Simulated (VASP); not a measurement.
Method: vdW-DF-cx, VASP's PBE PAW potentials (set 64) (plane waves; VASP).

VASP input:

**KPOINTS**
```
Regular mesh
0
G
  15 15 15
0 0 0
```

**POSCAR**
```
ZrN
1.0
  0.0000000000   2.2823828102   2.2823828102
  2.2823828102   0.0000000000   2.2823828102
  2.2823828102   2.2823828102   0.0000000000
Zr N
1 1
Cart
  0.0000000000   0.0000000000   0.0000000000
  2.2823828102   2.2823828102   2.2823828102
```

**INCAR**
```
SYSTEM = ZrN
PREC = Accurate; ENCUT = 520; LREAL = .False.
LASPH = .True.
EDIFF = 1E-7; NELM = 100; ALGO = Normal
LMAXMIX = 4
ISMEAR = -5
GGA = CX; LUSE_VDW = .True.; AGGAC = 0.0
ISIF = 2
LWAVE = .False.; LCHARG = .True.; LORBIT = 11
NEDOS = 601
```

POTCAR, in this order: Zr_sv N (PBE.64 set). Program: vasp_std.

The run wrote:

OUTCAR:
```
 ion  position               nearest neighbor table
   1  0.000  0.000  0.000-   2 2.28   2 2.28   2 2.28   2 2.28   2 2.28   2 2.28
   2  0.500  0.500  0.500-   1 2.28   1 2.28   1 2.28   1 2.28   1 2.28   1 2.28
  LATTYP: Found a face centered cubic cell.
 ALAT       =     4.5647656204
 Subroutine PRICEL returns:
 Original cell was already a primitive cell.
 Subroutine GETGRP returns: Found 48 space group operations
The static configuration has the point symmetry O_h .
The dynamic configuration has the point symmetry O_h .
 Subroutine INISYM returns: Found 48 space group operations
 Subroutine IBZKPT returns following result:
 Found    120 irreducible k-points:

 Following reciprocal coordinates:
            Coordinates               Weight
  0.000000  0.000000  0.000000      1.000000
  0.066667  0.000000  0.000000      8.000000
  0.133333  0.000000  0.000000      8.000000
  0.200000  0.000000  0.000000      8.000000
  0.266667  0.000000  0.000000      8.000000
  0.333333  0.000000  0.000000      8.000000
  0.400000  0.000000  0.000000      8.000000
  0.466667  0.000000  0.000000      8.000000
  0.066667  0.066667  0.000000      6.000000
  0.133333  0.066667  0.000000     24.000000
  0.200000  0.066667  0.000000     24.000000
  0.266667  0.066667  0.000000     24.000000
  0.333333  0.066667  0.000000     24.000000
  0.400000  0.066667  0.000000     24.000000
  0.466667  0.066667  0.000000     24.000000
 -0.466667  0.066667  0.000000     24.000000
 -0.400000  0.066667  0.000000     24.000000
 -0.333333  0.066667  0.000000     24.000000
 -0.266667  0.066667  0.000000     24.000000
 -0.200000  0.066667  0.000000     24.000000
 -0.133333  0.066667  0.000000     24.000000
 -0.066667  0.066667  0.000000     12.000000
  0.133333  0.133333  0.000000      6.000000
  0.200000  0.133333  0.000000     24.000000
  0.266667  0.133333  0.000000     24.000000
  0.333333  0.133333  0.000000     24.000000
  0.400000  0.133333  0.000000     24.000000
  0.466667  0.133333  0.000000     24.000000
 -0.466667  0.133333  0.000000     24.000000
 -0.400000  0.133333  0.000000     24.000000
 -0.333333  0.133333  0.000000     24.000000
 -0.266667  0.133333  0.000000     24.000000
 -0.200000  0.133333  0.000000     24.000000
 -0.133333  0.133333  0.000000     12.000000
  0.200000  0.200000  0.000000      6.000000
  0.266667  0.200000  0.000000     24.000000
  0.333333  0.200000  0.000000     24.000000
  0.400000  0.200000  0.000000     24.000000
  0.466667  0.200000  0.000000     24.000000
 -0.466667  0.200000  0.000000     24.000000
   k-points           NKPTS =    120   k-points in BZ     NKDIM =    120   number of bands    NBANDS=     12
   number of dos      NEDOS =    601   number of ions     NIONS =      2
   total plane-waves  NPLWV =  13824
   dimension x,y,z NGX =    24 NGY =   24 NGZ =   24
   dimension x,y,z NGXF=    48 NGYF=   48 NGZF=   48
   ions per type =               1   1
   PREC   = accura    normal or accurate (medium, high low for compatibility)
   ISTART =      0    job   : 0-new  1-cont  2-samecut
   ICHARG =      2    charge: 1-file 2-atom 10-const
   ISPIN  =      1    spin polarized calculation?
   LNONCOLLINEAR =      F non collinear calculations
   LSORBIT =      F    spin-orbit coupling
   INIWAV =      1    electr: 0-lowe 1-rand  2-diag
   ENCUT  =  520.0 eV  38.22 Ry    6.18 a.u.   6.00  6.00  6.00*2*pi/ulx,y,z
   NELM   =    100;   NELMIN=  2; NELMDL= -5     # of ELM steps
   EDIFF  = 0.1E-06   stopping-criterion for ELM
   LREAL  =      F    real-space projection
   NLSPLINE    = F    spline interpolate recip. space projectors
   LMAXMIX     =    4 max onsite mixed and CHGCAR
...
```

### OSZICAR
```
       N       E                     dE             d eps       ncg     rms          rms(c)
DAV:   1     0.135328109742E+03    0.13533E+03   -0.96241E+03  2880   0.142E+03
DAV:   2    -0.132436432173E+02   -0.14857E+03   -0.14139E+03  3384   0.373E+02
DAV:   3    -0.201158009648E+02   -0.68722E+01   -0.68073E+01  3964   0.773E+01
DAV:   4    -0.203937830557E+02   -0.27798E+00   -0.27756E+00  3896   0.142E+01
DAV:   5    -0.203982727485E+02   -0.44897E-02   -0.44874E-02  3904   0.173E+00    0.231E+01
DAV:   6    -0.171658705626E+02    0.32324E+01   -0.16591E+01  3524   0.329E+01    0.981E+00
DAV:   7    -0.170978468969E+02    0.68024E-01   -0.10914E+00  3792   0.846E+00    0.667E+00
DAV:   8    -0.170796652164E+02    0.18182E-01   -0.19599E-01  3372   0.411E+00    0.102E+00
DAV:   9    -0.170744054646E+02    0.52598E-02   -0.50212E-02  3816   0.146E+00    0.436E-01
DAV:  10    -0.170741134839E+02    0.29198E-03   -0.40306E-03  3316   0.728E-01    0.222E-01
DAV:  11    -0.170740962692E+02    0.17215E-04   -0.29410E-04  3284   0.206E-01    0.394E-02
DAV:  12    -0.170740930379E+02    0.32313E-05   -0.64403E-06  4140   0.265E-02    0.692E-03
DAV:  13    -0.170740931653E+02   -0.12738E-06   -0.44706E-07  3336   0.732E-03    0.128E-03
DAV:  14    -0.170740932040E+02   -0.38685E-07   -0.40381E-08  1948   0.198E-03
   1 F= -.17074093E+02 E0= -.17074093E+02  d E =0.000000E+00
```

OUTCAR:
```
------------------------ aborting loop because EDIFF is reached ----------------------------------------
  FORCE on cell =-STRESS in cart. coord.  units (eV):
  Direction    XX          YY          ZZ          XY          YZ          ZX
  --------------------------------------------------------------------------------------
  Total        0.0075348      0.0075348      0.0075348      0.0000000      0.0000000     -0.0000000
  in kB        0.5076731      0.5076731      0.5076731      0.0000000      0.0000000     -0.0000000
  external PRESSURE =       0.5076731 kB  Pullay stress =       0.0000000 kB
  volume of cell :       23.78
      direct lattice vectors                 reciprocal lattice vectors
     0.000000000  2.282382810  2.282382810    -0.219069298  0.219069298  0.219069298
     2.282382810  0.000000000  2.282382810     0.219069298 -0.219069298  0.219069298
     2.282382810  2.282382810  0.000000000     0.219069298  0.219069298 -0.219069298
  FREE ENERGIE OF THE ION-ELECTRON SYSTEM (eV)
  ---------------------------------------------------
  free  energy   TOTEN  =       -17.0740932040 eV

  energy  without entropy=      -17.0740932040  energy(sigma->0) =      -17.07409320

 total charge

# of ion       s       p       d       tot
------------------------------------------
    1        2.163   6.033   1.695   9.891
    2        1.239   2.480   0.000   3.720
--------------------------------------------------
tot          3.402   8.513   1.695  13.610
```
(Selected blocks of OUTCAR.)

For a metal the tetrahedron method with Blöchl corrections gives inexact stress and forces.

The compound is ZrN in the rock salt structure. It was relaxed first. The electron count is odd and the run is not spin-polarised, which forces a metal.
